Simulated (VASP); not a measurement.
Here is the system:

```
CELL_PARAMETERS angstrom
      0.00000     3.27000     3.27000
      3.27000     0.00000     3.27000
      3.27000     3.27000     0.00000
ATOMIC_POSITIONS crystal
  Na 0.25000 0.25000 0.25000
  Na 0.75000 0.75000 0.75000
  S  0.00000 0.00000 0.00000
```

Level of theory: G0W0 on PBE orbitals, VASP's PBE PAW potentials (set 64) (plane waves; VASP). Numerical set-up: PREC = Normal, 500 eV cut-off, 4×4×4 Γ-centred mesh, Gaussian smearing of 0.010 eV, potentials Na_sv_GW S_GW.

The mesh is coarse and the basis finite, so the quasiparticle values are not converged.

NBANDS = 192, ENCUTGW = 180 eV, NOMEGA = 64. The PBE levels (eV) that the step starts from are:

| state | KS energy | filling |
|---|---|---|
| k1 (0.00, 0.00, 0.00), band 9 | -9.99 | 2 |
| k1 (0.00, 0.00, 0.00), band 10 | 0.15 | 2 |
| k1 (0.00, 0.00, 0.00), band 11 | 0.15 | 2 |
| k1 (0.00, 0.00, 0.00), band 12 | 0.15 | 2 |
| k1 (0.00, 0.00, 0.00), band 13 | 2.64 | 0 |
| k1 (0.00, 0.00, 0.00), band 14 | 7.87 | 0 |
| k1 (0.00, 0.00, 0.00), band 15 | 7.87 | 0 |
| k1 (0.00, 0.00, 0.00), band 16 | 7.87 | 0 |
| k2 (0.25, 0.00, 0.00), band 9 | -9.87 | 2 |
| k2 (0.25, 0.00, 0.00), band 10 | -0.85 | 2 |
| k2 (0.25, 0.00, 0.00), band 11 | 0.08 | 2 |
| k2 (0.25, 0.00, 0.00), band 12 | 0.08 | 2 |
| k2 (0.25, 0.00, 0.00), band 13 | 3.99 | 0 |
| k2 (0.25, 0.00, 0.00), band 14 | 7.19 | 0 |
| k2 (0.25, 0.00, 0.00), band 15 | 7.79 | 0 |
| k2 (0.25, 0.00, 0.00), band 16 | 7.79 | 0 |
| k4 (0.25, 0.25, 0.00), band 9 | -9.84 | 2 |
| k4 (0.25, 0.25, 0.00), band 10 | -0.82 | 2 |
| k4 (0.25, 0.25, 0.00), band 11 | -0.10 | 2 |
| k4 (0.25, 0.25, 0.00), band 12 | -0.10 | 2 |
| k4 (0.25, 0.25, 0.00), band 13 | 4.22 | 0 |
| k4 (0.25, 0.25, 0.00), band 14 | 6.87 | 0 |
| k4 (0.25, 0.25, 0.00), band 15 | 7.20 | 0 |
| k4 (0.25, 0.25, 0.00), band 16 | 8.65 | 0 |

**Question.** Give the quasiparticle energies and renormalisation factors Z.

**Answer.** 
| state | QP energy (eV) | Z |
|---|---|---|
| k1 (0.00, 0.00, 0.00), band 9 | -10.93 | 0.66 |
| k1 (0.00, 0.00, 0.00), band 10 | -1.13 | 0.74 |
| k1 (0.00, 0.00, 0.00), band 11 | -1.13 | 0.74 |
| k1 (0.00, 0.00, 0.00), band 12 | -1.13 | 0.74 |
| k1 (0.00, 0.00, 0.00), band 13 | 3.12 | 0.81 |
| k1 (0.00, 0.00, 0.00), band 14 | 8.72 | 0.79 |
| k1 (0.00, 0.00, 0.00), band 15 | 8.72 | 0.79 |
| k1 (0.00, 0.00, 0.00), band 16 | 8.72 | 0.79 |
| k2 (0.25, 0.00, 0.00), band 9 | -10.81 | 0.66 |
| k2 (0.25, 0.00, 0.00), band 10 | -2.19 | 0.74 |
| k2 (0.25, 0.00, 0.00), band 11 | -1.20 | 0.74 |
| k2 (0.25, 0.00, 0.00), band 12 | -1.20 | 0.74 |
| k2 (0.25, 0.00, 0.00), band 13 | 4.54 | 0.79 |
| k2 (0.25, 0.00, 0.00), band 14 | 7.96 | 0.78 |
| k2 (0.25, 0.00, 0.00), band 15 | 8.53 | 0.79 |
| k2 (0.25, 0.00, 0.00), band 16 | 8.53 | 0.79 |
| k4 (0.25, 0.25, 0.00), band 9 | -10.78 | 0.67 |
| k4 (0.25, 0.25, 0.00), band 10 | -2.14 | 0.74 |
| k4 (0.25, 0.25, 0.00), band 11 | -1.39 | 0.74 |
| k4 (0.25, 0.25, 0.00), band 12 | -1.39 | 0.74 |
| k4 (0.25, 0.25, 0.00), band 13 | 4.71 | 0.79 |
| k4 (0.25, 0.25, 0.00), band 14 | 7.74 | 0.79 |
| k4 (0.25, 0.25, 0.00), band 15 | 7.84 | 0.79 |
| k4 (0.25, 0.25, 0.00), band 16 | 9.45 | 0.78 |
On the mesh the gap opens from 2.49 to 4.24 eV.

The compound is Na2S in the antifluorite structure. The cell was not relaxed at this level.
